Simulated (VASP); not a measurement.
Here is the system:

```
KI
1.0
    0.00000     3.51012     3.51012
    3.51012     0.00000     3.51012
    3.51012     3.51012     0.00000
K I
1 1
Direct
  0.00000   0.00000   0.00000
  0.50000   0.50000   0.50000
```

Level of theory: PBEsol GGA, VASP's PBE PAW potentials (set 64) (plane waves; VASP). Numerical set-up: 480 eV cut-off, 6×6×6 Γ-centred mesh, Gaussian smearing of 0.050 eV, potentials K_sv I.

Each relaxation starts from this cell; other phases were not tried. Real KI changes to the CsCl structure at about 2 GPa, so the rock salt cell at 2 GPa is at the edge of its stability and the one at 30 GPa is hypothetical.

Problem. The cell is relaxed at 2 GPa. What happens?

Solution. The volume per atom goes from 43.25 to 38.20 Å³ (-11.7 %), and the cell becomes a = b = c = 6.7356 Å, α = β = γ = 90.00°, space group Fm-3m. The gap on the mesh goes from 3.86 to 4.15 eV.

Problem. The cell is relaxed at 30 GPa. What happens?

Solution. The volume per atom goes from 43.25 to 24.03 Å³ (-44.4 %), and the cell becomes a = 5.7713 Å, b = 5.7713 Å, c = 5.7713 Å, α = 90.00°, β = 90.00°, γ = 90.00°, space group Fm-3m. The gap on the mesh goes from 3.86 to 2.67 eV.

Failed runs are left out, and for metals the shear rows, which the mesh's noise covers.

The compound is KI in the rock salt structure.
